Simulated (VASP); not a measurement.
Consider the following.

```
CELL_PARAMETERS angstrom
      1.60520    -2.78029     0.00000
      1.60520     2.78029     0.00000
      0.00000     0.00000     5.11355
ATOMIC_POSITIONS crystal
  Mg 0.33333 0.66667 0.25000
  Mg 0.66667 0.33333 0.75000
```

All values below come from PBE GGA, VASP's PBE PAW potentials (set 64) (plane waves; VASP 6.6.1). Settings: 480 eV cut-off, 12×12×8 Γ-centred mesh, first-order Methfessel-Paxton smearing of 0.10 eV, potentials Mg.

Each row applies one change to this cell, which was relaxed at other settings and keeps the small stress of the first row; at a fixed cut-off the stress holds a Pulay part, so it need not integrate to ΔE exactly. Stress is in GPa, positive when the cell is compressed.

| change | ΔE (meV/atom) | σxx | σyy | σzz | largest shear component, with its sign (GPa) | largest force (eV/Å) |
|---|---|---|---|---|---|---|
| none | 0.0 | 0.03 | 0.03 | 0.06 | 0.00 | 0.000 |
| uniaxial strain of +2.0 % along y | 1.9 | -0.31 | -1.26 | -0.31 | 0.00 | 0.016 |
| uniaxial strain of -4.0 % along z | 10.0 | 0.74 | 0.74 | 3.95 | 0.00 | 0.000 |
| atom 1 (Mg) moved by 0.050 Å along y | 0.5 | 0.20 | -0.13 | 0.08 | 0.00 | 0.036 |
| atom 2 (Mg) moved by 0.200 Å along y | ___ | ___ | ___ | ___ | ___ | ___ |
| biaxial strain of -3.0 % in the xy plane | ___ | ___ | ___ | ___ | ___ | ___ |
| atom 1 (Mg) moved by 0.025 Å along z | 0.5 | 0.04 | 0.04 | 0.08 | 0.00 | 0.076 |

### Question
What belongs in the gaps?

### Answer

- atom 2 (Mg) moved by 0.200 Å along y, ΔE (meV/atom): 8.6
- atom 2 (Mg) moved by 0.200 Å along y, σxx: -0.59
- atom 2 (Mg) moved by 0.200 Å along y, σyy: 0.61
- atom 2 (Mg) moved by 0.200 Å along y, σzz: 0.43
- atom 2 (Mg) moved by 0.200 Å along y, largest shear component, with its sign (GPa): 0.00
- atom 2 (Mg) moved by 0.200 Å along y, largest force (eV/Å): 0.181
- biaxial strain of -3.0 % in the xy plane, ΔE (meV/atom): 12.8
- biaxial strain of -3.0 % in the xy plane, σxx: 3.10
- biaxial strain of -3.0 % in the xy plane, σyy: 3.10
- biaxial strain of -3.0 % in the xy plane, σzz: 1.52
- biaxial strain of -3.0 % in the xy plane, largest shear component, with its sign (GPa): 0.00
- biaxial strain of -3.0 % in the xy plane, largest force (eV/Å): 0.000

Failed runs are left out, and for metals the shear rows, which the mesh's noise covers.

The compound is Mg in the hcp structure.
